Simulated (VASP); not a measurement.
Data:

```xyz
2
Lattice="1.3537 -2.3447 0.0000 1.3537 2.3447 0.0000 0.0000 0.0000 4.2794" Properties=species:S:1:pos:R:3 pbc="T T T"
Os     1.3537     0.7816     1.0699
Os     1.3537    -0.7816     3.2096
```

These are LDA (Ceperley-Alder, Perdew-Zunger), VASP's LDA PAW potentials (set 64) (plane waves; VASP) values and carry that method's errors. Numerical set-up: 500 eV cut-off, 15×15×9 Γ-centred mesh, first-order Methfessel-Paxton smearing of 0.10 eV, potentials Os.

Task: The ions, cell shape and volume at an external pressure of 10.0 GPa are relaxed. Which structure does the run end with?

Result: 
```xyz
2
Lattice="1.3485 -2.3357 0.0000 1.3485 2.3357 0.0000 0.0000 0.0000 4.2667" Properties=species:S:1:pos:R:3 pbc="T T T"
Os     1.3485     0.7786     1.0667
Os     1.3485    -0.7786     3.2001
```
Space group P6_3/mmc (194), at a tolerance of 0.03 Å.

Task: How do energy and volume change from the first to the last step?

Result: The energy (σ→0) changes by +6.7 meV/atom and the volume by -1.1 %, in 7 ionic steps.

The compound is Os in the hcp structure. This run relaxes it under an external pressure of 10 GPa. Symmetry was kept, so distortions that lower it aren't found.
